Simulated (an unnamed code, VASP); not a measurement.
# Cross-check of ZrS2 between VASP and the unnamed code, part 2 of 2

One calculation is typed for both programs; each brings its own data sets. How far apart do they land? Of the first pair: The structure shown is the start of the unnamed-code relaxation below; VASP solves that cell, so the two are compared at the walk's first step.

VASP 6.6.1 and the unnamed code.

So far: Set-up; the unnamed code: relaxation, r2SCAN with D3(BJ); VASP: single point, r2SCAN with D3(BJ), start cell, pair 1.

## (3) VASP: single point, r2SCAN with D3(BJ), start cell, pair 1 (continued)

Level of this step: r2SCAN with D3(BJ); plane waves and PAW (S, Zr_sv) (VASP).

Numbers of over 12 decimals in the logs are rounded to 6 here.

From OUTCAR (step 3):

```text
ion  position               nearest neighbor table
   1  0.333  0.667  0.000-   3 2.62   3 2.62   3 2.62
   2  0.667  0.333  0.497-   3 2.62   3 2.62   3 2.62
   3  0.000  0.000  0.249-   1 2.62   2 2.62   2 2.62   1 2.62   2 2.62   1 2.62

  LATTYP: Found a hexagonal cell.
 ALAT       =     3.7800000000
 C/A-ratio  =     1.5423280423

 Subroutine GETGRP returns: Found 12 space group operations
 (whereof  6 operations were pure point group operations)

The static configuration has the point symmetry C_3v.
 The point group associated with its full space group is D_3d.

 Found     35 irreducible k-points:

   k-points           NKPTS =     35   k-points in BZ     NKDIM =     35   number of bands    NBANDS=     18

   dimension x,y,z NGX =    28 NGY =   28 NGZ =   40
   dimension x,y,z NGXF=    56 NGYF=   56 NGZF=   80

   ENCUT  =  440.0 eV  32.34 Ry    5.69 a.u.   6.47  6.47  9.97*2*pi/ulx,y,z

   NELECT =      24.0000    total number of electrons

 k-points in reciprocal lattice and weights: Automatic mesh
   0.00000000  0.00000000  0.00000000       0.004
   0.12500000  0.00000000  0.00000000       0.023
   0.25000000  0.00000000  0.00000000       0.023
   0.37500000  0.00000000  0.00000000       0.023
   0.50000000  0.00000000  0.00000000       0.012
   0.12500000  0.12500000  0.00000000       0.023
   0.25000000  0.12500000  0.00000000       0.047
   0.37500000  0.12500000  0.00000000       0.047
   0.25000000  0.25000000  0.00000000       0.023
[...]
0.25000000  0.25000000  0.50000000       0.023
   0.37500000  0.25000000  0.50000000       0.023

 average (electrostatic) potential at core
       1 -89.2569       2 -89.2569       3 -85.6453

 E-fermi :   4.6735

 k-point     1 :       0.0000    0.0000    0.0000
  band No.  band energies     occupation
    ...
      8       1.0706      2.00000
      9       1.0706      2.00000
     10       3.7078      2.00000
     11       3.7078      2.00000
     12       4.0918      2.00000
     13       5.7137      0.00000
     14       5.7137      0.00000
     15       6.5955      0.00000
     16       8.8537      0.00000
     17       8.8537      0.00000
    ...

 k-point     2 :       0.1250    0.0000    0.0000
  band No.  band energies     occupation
    ...
      8       0.9889      2.00000
      9       1.1577      2.00000
     10       2.8664      2.00000
     11       3.3606      2.00000
     12       4.0221      2.00000
     13       5.8021      0.00000
     14       6.1231      0.00000
     15       6.7269      0.00000
     16       8.6042      0.00000
     17       8.8196      0.00000
    ...

 k-point     3 :       0.2500    0.0000    0.0000
  band No.  band energies     occupation
    ...
      8       0.9335      2.00000
      9       1.3430      2.00000
     10       1.4958      2.00000
     11       2.8496      2.00000
     12       3.5249      2.00000
     13       5.6509      0.00000
     14       6.7251      0.00000
     15       7.0886      0.00000
     16       8.8709      0.00000
     17       8.9674      0.00000
    ...

 Edisp (eV)   -0.46918

  Total      -3.09745    -3.09745    -1.79638     0.00000     0.00000     0.00000
  in kB     -68.79118   -68.79118   -39.89569     0.00000     0.00000     0.00000
  external pressure =      -59.16 kB  Pullay stress =        0.00 kB

  energy-cutoff  :      440.00
  volume of cell :       72.14
      direct lattice vectors                 reciprocal lattice vectors
     3.780000000  0.000000000  0.000000000     0.264550265  0.152738168  0.000000000
    -1.890000000  3.273576000  0.000000000     0.000000000  0.305476335  0.000000000
     0.000000000  0.000000000  5.830000000     0.000000000  0.000000000  0.171526587

 POSITION                                       TOTAL-FORCE (eV/Angst)
 -----------------------------------------------------------------------------------
     -0.00000      2.18238      0.00000         0.000000      0.000000      0.639382
      1.89000      1.09119      2.90000         0.000000     -0.000000     -0.639382
      0.00000      0.00000      1.45000         0.000000      0.000000      0.000000
 -----------------------------------------------------------------------------------
    total drift:                                0.000000     -0.000000      0.000021

  FREE ENERGIE OF THE ION-ELECTRON SYSTEM (eV)
  ---------------------------------------------------
  free  energy   TOTEN  =       -44.5479368098 eV

  energy  without entropy=      -44.5479368098  energy(sigma->0) =      -44.54793681

 total charge
# of ion       s       p       d       tot
------------------------------------------
    1        1.332   2.420   0.000   3.752
    2        1.332   2.420   0.000   3.752
    3        2.157   6.010   1.307   9.474
--------------------------------------------------
tot          4.821  10.850   1.307  16.978

[... 3 further parts left out ...]
```

The run ends at a pressure of -5.92 GPa, with forces up to 0.64 eV/Å.

## (4) Differences

Known differences besides the potentials themselves: VASP keeps PBE cores, the unnamed code makes them for the functional; fixed occupations in the unnamed code, narrow Gaussian smearing in VASP; the cutoff is 500 eV in the unnamed code and 440 eV in VASP. Total energies have different zeros and are not compared.

Forces (eV/Å; atoms numbered as in POSCAR):

| atom | unnamed code x, y, z | VASP x, y, z |
| --- | --- | --- |
| S1 | 0.000, 0.000, 0.642 | 0.000, 0.000, 0.639 |
| S2 | 0.000, 0.000, -0.642 | 0.000, 0.000, -0.639 |
| Zr3 | 0.000, 0.000, 0.000 | 0.000, 0.000, 0.000 |

The forces differ by 1.1 meV/Å r.m.s., which is 0.4 % of the r.m.s. force of 0.301 eV/Å (both taken over all components).

## (5) the unnamed code: relaxation, r2SCAN with D3(BJ)

This run makes the geometry at which the two programs are then compared. The cell compared in this pair holds 71.29 Å³, against 72.14 Å³ for the pair before.

The structure compared here is the end of the unnamed-code relaxation.

This is the run of step 2 again, met here at its other cell.

## (6) VASP: single point, r2SCAN with D3(BJ), cell relaxed in part, pair 2

The same cell, functional and mesh now go to VASP, with its own data sets.

Input file INCAR:

```
SYSTEM = ZrS2
PREC = Accurate
ENCUT = 550
EDIFF = 1E-06
NELM = 120
ISMEAR = 0
SIGMA = 0.01
LREAL = .FALSE.
ALGO = Normal
METAGGA = R2SCAN
IVDW = 12
VDW_S6 = 1
VDW_S8 = 0.78981345
VDW_A1 = 0.49484001
VDW_A2 = 5.73083694
LASPH = .TRUE.
NBANDS = 18
LORBIT = 11
LWAVE = .FALSE.
LCHARG = .FALSE.
ISIF = 2
GGA_COMPAT = .FALSE.
EFERMI = MIDGAP
LMIXTAU = .TRUE.
```

Input file POSCAR:

```
ZrS2
1.0
    3.7800000000      0.0000000000      0.0000000000
   -1.8900000000      3.2735760263      0.0000000000
    0.0000000000      0.0000000000      5.7613532017
S Zr
2 1
Direct
    0.3333333333      0.6666666667      0.0076096140
    0.6666666667      0.3333333333      0.4898174872
    0.0000000000      0.0000000000      0.2487135506
```

Input file KPOINTS:

```
Automatic mesh
0
Gamma
8 8 4
0 0 0
```

PAW data sets: S and Zr_sv (PBE family, release 64).

The run is started by

```sh
> mpirun -np 1 vasp_std
```

The program printed:

```text
[banner, memory and clock lines left out]
running    1 mpi-ranks, on    1 nodes
[...]
[... a notice as in an earlier step ...]

 LDA part: xc-table for (None), standard interpolation
 POSCAR, INCAR and KPOINTS ok, starting setup
[...]
entering main loop
       N       E                     dE             d eps       ncg     rms          rms(c)
DAV:   1     0.150995033708E+03    0.15100E+03   -0.12700E+04  1260   0.130E+03
DAV:   2    -0.404268695258E+02   -0.19142E+03   -0.18825E+03  1614   0.314E+02
DAV:   3    -0.539549926406E+02   -0.13528E+02   -0.13448E+02  2162   0.694E+01
DAV:   4    -0.544290898452E+02   -0.47410E+00   -0.47281E+00  1848   0.122E+01
[...]
DAV:  19    -0.441107579713E+02   -0.34748E-05   -0.24288E-06  1290   0.160E-02    0.248E-03
DAV:  20    -0.441107595354E+02   -0.15641E-05   -0.86376E-07   782   0.982E-03    0.231E-03
DAV:  21    -0.441107593036E+02    0.23181E-06   -0.13240E-07   680   0.342E-03
   1 F= -.44585295E+02 E0= -.44585295E+02  d E =0.000000E+00
```

Hardware: 1 MPI rank of Intel Xeon Platinum 8375C at 2.90GHz (Ice Lake), shared host.

Parts of OUTCAR (step 6):

```text
 Edisp (eV)   -0.47454

  Total      -2.00867    -2.00867    -0.00248     0.00000     0.00000     0.00000
  in kB     -45.14206   -45.14206    -0.05575     0.00000     0.00000     0.00000
  external pressure =      -30.11 kB  Pullay stress =        0.00 kB

 POSITION                                       TOTAL-FORCE (eV/Angst)
 -----------------------------------------------------------------------------------
     -0.00000      2.18238      0.04384        -0.000000      0.000000     -0.002582
      1.89000      1.09119      2.82201         0.000000     -0.000000      0.002582
      0.00000      0.00000      1.43293        -0.000000      0.000000     -0.000000
 -----------------------------------------------------------------------------------
    total drift:                               -0.000000     -0.000000      0.000024

  FREE ENERGIE OF THE ION-ELECTRON SYSTEM (eV)
  ---------------------------------------------------
  free  energy   TOTEN  =       -44.5852945550 eV

  energy  without entropy=      -44.5852945550  energy(sigma->0) =      -44.58529455

[... 1 part as in an earlier step ...]

[... 2 further parts left out ...]
[key lines of the parts left out:]
E-fermi :   4.8382
```

The run ends at a pressure of -3.01 GPa, with forces up to 0.0026 eV/Å.

## (7) Comparison

What differs besides the data sets and the points named for the pairs above, as far as they apply: the cutoff is 500 eV in the unnamed code and 550 eV in VASP; the unnamed code's pressure holds a Pulay correction, VASP's none. Total energies have different zeros and are not compared.

The two programs side by side:

```
              quantity  unnamed  VASP  difference
        pressure (GPa)   -2.98  -3.01       +0.04
gap on the k mesh (eV)   1.305  1.306      -0.001
```

The largest component of a force difference here is 3 meV/Å. A gap on the mesh is an upper bound, since the band edges may lie between its points.

## (8) Summary of results

```yaml
r_m_s_force_difference_single_point_r2scan_with_d3_bj_start_cell_pair_1: 0.35 % of the r.m.s. force
difference_in_gap_on_the_k_mesh_single_point_r2scan_with_d3_bj_cell_relaxed_in_part_pair_2: -9.0e-4 eV
```

The r.m.s. force difference is 0.35 % of the r.m.s. force (single point, r2SCAN with D3(BJ), start cell, pair 1), within the 3 % picked in this series as the mark of a large difference. How closely two codes agree says nothing of how well the functional describes the real material.

[Lines on the potential files, build, host, timing and source positions are cut from VASP's logs without a mark.]

[Logs are printed without paths, hosts, clocks, repeated set-up lines and the standing remarks that a program may print on its own settings, such as how far it seeks lower states.]

[Hosts, paths, dates, database ids (printed as entryN), source tags and the programs' standing remarks are cut or masked in the printed files.]

[VASP runs that did not converge can be left out without a line of their own.]
